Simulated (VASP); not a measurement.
# BaCd2Sb2 (P1) in VASP: density of states with PBE

Aim: the density of states of BaCd2Sb2 with PBE.

Everything below comes from runs of VASP 6.6.1. Logs are shortened: lines on timing, memory, paths and dates and some standing lists are left out, and cuts for length are marked.

## (1) Starting point

The typed cell holds 5 atoms: a = 5.086 Å, b = 4.964 Å, c = 8.485 Å, α = 89.91°, β = 90.17°, γ = 61.38°.

The cell was built by a generator and needn't be a form met in nature.

## (2) Density of states, PBE

The input, POSCAR:

```
BaCd2Sb2
1.0
    2.6256670000      4.3559420000     -0.0073730000
   -2.5043710000      4.2859120000      0.0040880000
   -0.0194610000     -0.0032200000      8.4845570000
Cd Sb Ba
2 2 1
Direct
    0.3269990000      0.3348850000      0.6176280000
    0.6353090000      0.7024360000      0.3859540000
    0.3289480000      0.3305190000      0.2996610000
    0.6851000000      0.6166710000      0.7149110000
    0.0121690000      0.9781320000      0.0170360000
```

The input, INCAR.step1:

```
PREC     = Accurate       # precision mode
ENCUT    = 520            # plane-wave cutoff, eV
EDIFF    = 1E-6           # SCF threshold, eV
ISMEAR   = -1             # smearing method
SIGMA    = 0.1            # smearing width, eV
LREAL    = F              # projectors in reciprocal space
LASPH    = T              # aspherical terms in the spheres
NELM     = 100            # most SCF steps
ALGO     = Normal         # electronic algorithm
ISIF     = 2              # what is computed and relaxed
LWAVE    = F              # write WAVECAR
LCHARG   = T              # write CHGCAR
GGA      = PE             # functional
NBANDS   = 30             # bands
```

The input, KPOINTS.step1:

```
Automatic mesh
0
Gamma
  4 4 2
  0.5 0 0
```

The input, INCAR.step2:

```
PREC     = Accurate       # precision mode
ENCUT    = 520            # plane-wave cutoff, eV
EDIFF    = 1E-6           # SCF threshold, eV
ISMEAR   = -5             # smearing method
SIGMA    = 0.1            # smearing width, eV
LREAL    = F              # projectors in reciprocal space
LASPH    = T              # aspherical terms in the spheres
NELM     = 100            # most SCF steps
ALGO     = Normal         # electronic algorithm
ISIF     = 2              # what is computed and relaxed
LWAVE    = F              # write WAVECAR
LCHARG   = F              # write CHGCAR
GGA      = PE             # functional
LORBIT   = 10             # projections on sites
NBANDS   = 30             # bands
NEDOS    = 1001           # points of the DOS
ICHARG   = 11             # starting density
```

The input, KPOINTS.step2:

```
Automatic mesh
0
Gamma
  6 6 3
```

Potentials or basis: VASP PAW PBE potentials, release 64 (Cd, Sb, Ba_sv).

Started as:

```
cat potpaw_PBE.64/Cd/POTCAR potpaw_PBE.64/Sb/POTCAR potpaw_PBE.64/Ba_sv/POTCAR > POTCAR
cp INCAR.step1 INCAR
cp KPOINTS.step1 KPOINTS
mpirun -np 1 vasp_std > vasp.out
cp INCAR.step2 INCAR
cp KPOINTS.step2 KPOINTS
mpirun -np 1 vasp_std > vasp.out
```

OUTCAR:

```text
PREC = Accurate
   ENCUT = 520
   EDIFF = 1E-6
   ISMEAR = -5
   LREAL = F
   LASPH = T
   NELM = 100
   ISIF = 2
   GGA = PE
   LORBIT = 10
   ICHARG = 11

 ion  position               nearest neighbor table
   1  0.327  0.335  0.618-   3 2.70   4 2.90   4 2.99   4 3.24   2 3.39   2 3.52   2 3.66
   2  0.635  0.702  0.386-   4 2.81   3 2.83   3 3.02   3 3.19   1 3.39   1 3.52   1 3.66   5 4.18
                             5 4.23
   3  0.329  0.331  0.300-   1 2.70   2 2.83   2 3.02   2 3.19   5 3.70   5 3.75   5 3.89
   4  0.685  0.617  0.715-   2 2.81   1 2.90   1 2.99   1 3.24   5 3.78   5 3.93   5 3.96
   5  0.012  0.978  0.017-   3 3.70   3 3.75   4 3.78   3 3.89   4 3.93   4 3.96   2 4.18   2 4.23

  LATTYP: Found a triclinic cell.
 ALAT       =     5.1305287678
 B/A-ratio  =     0.9675344608
 C/A-ratio  =     1.6537437589
 COS(alpha) =     0.0016530512
 COS(beta)  =     0.0045325280
 COS(gamma) =     0.4926787568

  Lattice vectors:

 A1 = (   5.1300380000,   0.0700300000,  -0.0114610000)
 A2 = (   2.5043710000,  -4.2859120000,  -0.0040880000)
 A3 = (   0.0194610000,   0.0032200000,  -8.4845570000)

Analysis of symmetry for initial positions (statically):
=====================================================================
 Subroutine PRICEL returns:
 Original cell was already a primitive cell.

 Routine SETGRP: Setting up the symmetry group for a
 triclinic supercell.

 Subroutine GETGRP returns: Found  1 space group operations
 (whereof  1 operations were pure point group operations)
 out of a pool of  2 trial point group operations.

The static configuration has the point symmetry C_1 .

Analysis of symmetry for dynamics (positions and initial velocities):
=====================================================================
 Subroutine PRICEL returns:
 Original cell was already a primitive cell.

 Routine SETGRP: Setting up the symmetry group for a
 triclinic supercell.

 Subroutine GETGRP returns: Found  1 space group operations
 (whereof  1 operations were pure point group operations)
 out of a pool of  2 trial point group operations.

The dynamic configuration has the point symmetry C_1 .

 Subroutine INISYM returns: Found  1 space group operations
 (whereof  1 operations are pure point group operations),
 and found     1 'primitive' translations

----------------------------------------------------------------------------------------

                                     Primitive cell

  volume of cell :     188.0361

  direct lattice vectors                    reciprocal lattice vectors
     2.625667000  4.355942000 -0.007373000     0.193388834  0.113001713  0.000486461
    -2.504371000  4.285912000  0.004088000    -0.196548528  0.118474487 -0.000405860
    -0.019461000 -0.003220000  8.484557000     0.000262753  0.000041114  0.117861810

  length of vectors
     5.086099907  4.963963385  8.484579930     0.223984073  0.229494429  0.117862110

  position of ions in fractional coordinates (direct lattice)
     0.326999000  0.334885000  0.617628000
     0.635309000  0.702436000  0.385954000
     0.328948000  0.330519000  0.299661000
     0.685100000  0.616671000  0.714911000
     0.012169000  0.978132000  0.017036000

  ion indices of the primitive-cell ions
   primitive index   ion index
                 1           1
                 2           2
                 3           3
                 4           4
                 5           5

----------------------------------------------------------------------------------------

 KPOINTS: Automatic mesh

Automatic generation of k-mesh.
 Grid dimensions read from file:
 generate k-points for:    6    6    3

 Generating k-lattice:

  Cartesian coordinates                     Fractional coordinates (reciprocal lattice)
     0.032231472  0.018833619  0.000081077     0.166666667 -0.000000000 -0.000000000
    -0.032758088  0.019745748 -0.000067643    -0.000000000  0.166666667  0.000000000
     0.000087584  0.000013705  0.039287270     0.000000000  0.000000000  0.333333333

  Length of vectors
     0.037330679  0.038249071  0.039287370

  Shift w.r.t. Gamma in fractional coordinates (k-lattice)
     0.000000000  0.000000000  0.000000000

 TETIRR: Found    324 inequivalent tetrahedra from      648

 Subroutine IBZKPT returns following result:
 ===========================================

 Found     56 irreducible k-points:

 Following reciprocal coordinates:
            Coordinates               Weight
  0.000000  0.000000  0.000000      1.000000
  0.166667 -0.000000  0.000000      2.000000
  0.333333 -0.000000 -0.000000      2.000000
  0.500000 -0.000000 -0.000000      1.000000
  0.000000  0.166667  0.000000      2.000000
  0.166667  0.166667  0.000000      2.000000
[... 16 lines left out ...]
  0.333333 -0.000000  0.333333      2.000000
  0.500000  0.000000  0.333333      2.000000
 [... further k-points ...]
   k-points           NKPTS =     56   k-points in BZ     NKDIM =     56   number of bands    NBANDS=     30
   number of dos      NEDOS =   1001   number of ions     NIONS =      5
   total plane-waves  NPLWV = 102400
   dimension x,y,z NGX =    40 NGY =   40 NGZ =   64
   dimension x,y,z NGXF=    80 NGYF=   80 NGZF=  128
   ions per type =               2   2   1
   NGX,Y,Z   is equivalent  to a cutoff of  13.07, 13.40, 12.54 a.u.
   NGXF,Y,Z  is equivalent  to a cutoff of  26.15, 26.79, 25.08 a.u.
 SYSTEM =  unknown system
   PREC   = accura    normal or accurate (medium, high low for compatibility)
   ISTART =      0    job   : 0-new  1-cont  2-samecut
   ICHARG =     11    charge: 1-file 2-atom 10-const
   ISPIN  =      1    spin polarized calculation?
   LNONCOLLINEAR =      F non collinear calculations
   LSORBIT =      F    spin-orbit coupling
   LASPH  =      T    aspherical Exc in radial PAW
   ENCUT  =  520.0 eV  38.22 Ry    6.18 a.u.   9.46  9.23 15.78*2*pi/ulx,y,z
   NELM   =    100;   NELMIN=  2; NELMDL=  0     # of ELM steps
   EDIFF  = 0.1E-05   stopping-criterion for ELM
   LREAL  =      F    real-space projection
   EDIFFG = 0.1E-04   stopping-criterion for IOM
   NSW    =      0    number of steps for IOM
   IBRION =     -1    ionic relax: 0-MD 1-quasi-New 2-CG
   NFREE  =      0    steps in history (QN), initial steepest desc. (CG)
   ISIF   =      2    stress and relaxation
   ISYM   =      2    0-nonsym 1-usesym 2-fastsym
   POTIM  = 0.5000    time-step for ionic-motion
   TEBEG  =    0.0;   TEEND  =   0.0 temperature during run
   PSTRESS=    0.0 pullay stress
   NELECT =      44.0000    total number of electrons
   NUPDOWN=      -1.0000    fix difference up-down
   EMIN   =  10.00;   EMAX   =-10.00  energy-range for DOS
   EFERMI =   0.00;   METHOD = LEGACY
   ISMEAR =    -5;   SIGMA  =   0.10  broadening in eV -4-tet -1-fermi 0-gaus
   EFERMI_NEDOS =   21; number of points for ismear=-14 and -15
   IALGO  =     38    algorithm
   IMIX   =      4    mixing-type and parameters
     AMIX     =   0.40;   BMIX     =  1.00
     AMIX_MAG =   1.60;   BMIX_MAG =  1.00
  volume/ion in A,a.u.               =      37.61       253.79
  Fermi-wavevector in a.u.,A,eV,Ry     =   1.008816  1.906386 13.846784  1.017710
  Thomas-Fermi vector in A             =   2.141706
   LORBIT       =     10    0 simple, 1 ext, 2 COOP (PROOUT), +10 PAW based schemes
   GGA     = PE    functional components
   LHFCALC =     F    Hartree Fock is set to
   AEXX    =    0.0000 exact exchange contribution
   IVDW    =     0    specifies the selected vdW correction
   LEPSILON=     F    determine dielectric tensor
   LRPA    =     F    only Hartree local field effects (RPA)
 non-spin polarized calculation
 Fermi weights with tetrahedron method with Bloechl corrections
  energy-cutoff  :      520.00
  volume of cell :      188.04
 maximum number of plane-waves:      5090
 NGX is ok and might be reduce to    40

 number of electron      43.9999998 magnetization

 Free energy of the ion-electron system (eV)
  ---------------------------------------------------
  ext. energy  EPLUGINS =         0.00000000
  ---------------------------------------------------
  free energy    TOTEN  =       -13.74585842 eV

  energy without entropy =      -13.74585842  energy(sigma->0) =      -13.74585842

 E-fermi :   2.7582     XC(G=0):  -8.4609

 val. band max:        2.8328402619   @ k =   0.0000   0.0000   0.0000
 cond. band min:       2.6877898166   @ k =   0.0000   0.0000   0.3333
 fundamental gap:     -0.1450504453
 Fermi energy:         2.7582096797

 k-point     1 :       0.0000    0.0000    0.0000
  band No.  band energies     occupation
      1     -26.0569      2.00000
      2     -11.2171      2.00000
      3     -11.1734      2.00000
      4     -11.1582      2.00000
      5      -7.1483      2.00000
      6      -6.8141      2.00000
[... 22 lines left out ...]
     29       5.2140      0.00000
     30       6.1038      0.00000

 k-point     2 :       0.1667   -0.0000    0.0000
  band No.  band energies     occupation
      1     -26.0559      2.00000
      2     -11.2101      2.00000
      3     -11.2005      2.00000
      4     -11.1637      2.00000
      5      -7.1099      2.00000
      6      -6.7798      2.00000
[... 22 lines left out ...]
     29       5.6665      0.00000
     30       6.0571      0.00000

 k-point     3 :       0.3333   -0.0000   -0.0000
  band No.  band energies     occupation
      1     -26.0537      2.00000
      2     -11.2569      2.00000
      3     -11.1925      2.00000
      4     -11.1745      2.00000
      5      -7.0516      2.00000
      6      -6.7149      2.00000
[... 682 lines left out ...]
     29       6.4069      0.00000
     30       6.9026      0.00000

 k-point    24 :       0.5000    0.0000    0.3333
  band No.  band energies     occupation
      1     -26.0526      2.00000
      2     -11.2832      2.00000
      3     -11.1848      2.00000
      4     -11.1797      2.00000
      5      -7.0285      2.00000
      6      -6.6947      2.00000
[... 22 lines left out ...]
     29       6.5680      0.00000
     30       7.0154      0.00000

 [... further k-points ...]

------------------------ aborting loop because EDIFF is reached ----------------------------------------

  FORCE on cell =-STRESS in cart. coord.  units (eV):
  Direction    XX          YY          ZZ          XY          YZ          ZX
  --------------------------------------------------------------------------------------
  -------------------------------------------------------------------------------------
  Total       -2.7306684     -1.8925793      1.3473907     -0.8693029     -0.0859315      0.5013700
  in kB      -23.2668915    -16.1258822     11.4805562     -7.4069690     -0.7321865      4.2719657
  external PRESSURE =      -9.3040725 kB  Pullay stress =       0.0000000 kB

 VOLUME and BASIS-vectors are now :
 -----------------------------------------------------------------------------
  energy-cutoff  :      520.00
  volume of cell :      188.04
      direct lattice vectors                 reciprocal lattice vectors
     2.625667000  4.355942000 -0.007373000     0.193388834  0.113001713  0.000486461
    -2.504371000  4.285912000  0.004088000    -0.196548528  0.118474487 -0.000405860
    -0.019461000 -0.003220000  8.484557000     0.000262753  0.000041114  0.117861810

 POSITION                                       TOTAL-FORCE (eV/Angst)
 -----------------------------------------------------------------------------------
      0.00789      2.85769      5.23926         0.118257     -0.236248      1.311205
     -0.09856      5.77671      3.27284         0.420668     -0.155821     -0.460600
      0.03013      2.84849      2.54142        -0.393164      0.173512     -1.801711
      0.24056      5.62495      6.06317        -0.115904      0.232570      1.148890
     -2.41799      4.24514      0.14845        -0.029858     -0.014014     -0.197783
 -----------------------------------------------------------------------------------
    total drift:                               -0.000173      0.000058      0.003529

  FREE ENERGIE OF THE ION-ELECTRON SYSTEM (eV)
  ---------------------------------------------------
  free  energy   TOTEN  =       -13.7458584206 eV

  energy  without entropy=      -13.7458584206  energy(sigma->0) =      -13.74585842

 total charge

# of ion       s       p       d       tot
------------------------------------------
    1        0.496   0.283   9.517  10.296
    2        0.493   0.277   9.516  10.285
    3        1.136   1.326   0.014   2.476
    4        1.138   1.296   0.011   2.445
    5        2.004   5.594   0.219   7.817
--------------------------------------------------
tot          5.268   8.776  19.276  33.320
```

Run time: 3 min. Hardware: 1 thread of Intel Xeon Platinum 8488C (Sapphire Rapids), shared host; peak memory 0.5 GiB.

What came out:

```
Valence electrons inside the program's atomic spheres : Cd 10.30, 10.29; Sb 2.48, 2.44; Ba 7.82
```

States per cell in windows of 1 eV (zero at the Fermi level; states under -8 eV left out):
| from (eV) | total | Ba5_d | Sb3_p | Sb4_p | Cd1_d | Cd2_s | Cd1_s |
| --- | --- | --- | --- | --- | --- | --- | --- |
| -8.0 | 2.62 | 0.00 | 0.01 | 0.00 | 0.71 | 0.01 | 0.01 |
| -7.0 | 0.00 | 0.00 | 0.00 | 0.00 | 0.00 | 0.00 | 0.00 |
| -6.0 | 0.00 | 0.00 | 0.00 | 0.00 | 0.00 | 0.00 | 0.00 |
| -5.0 | 0.91 | 0.01 | 0.08 | 0.04 | 0.01 | 0.14 | 0.07 |
| -4.0 | 2.71 | 0.02 | 0.21 | 0.17 | 0.03 | 0.23 | 0.29 |
| -3.0 | 1.61 | 0.01 | 0.19 | 0.13 | 0.01 | 0.04 | 0.03 |
| -2.0 | 4.22 | 0.10 | 0.50 | 0.50 | 0.05 | 0.02 | 0.02 |
| -1.0 | 2.52 | 0.08 | 0.30 | 0.41 | 0.04 | 0.01 | 0.01 |
| 0.0 | 1.04 | 0.10 | 0.05 | 0.03 | 0.01 | 0.07 | 0.05 |
| 1.0 | 3.66 | 0.55 | 0.12 | 0.11 | 0.02 | 0.15 | 0.14 |
| 2.0 | 4.87 | 1.12 | 0.12 | 0.14 | 0.03 | 0.10 | 0.11 |
| 3.0 | 5.35 | 1.69 | 0.14 | 0.14 | 0.03 | 0.05 | 0.05 |
| 4.0 | 1.13 | 0.25 | 0.04 | 0.04 | 0.01 | 0.02 | 0.02 |
| 5.0 | 0.00 | 0.00 | 0.00 | 0.00 | 0.00 | 0.00 | 0.00 |

Caveat: the k mesh is coarse (spacing up to 0.37 Å⁻¹), so the values aren't converged; tetrahedron occupations give inexact forces and stress in metals.
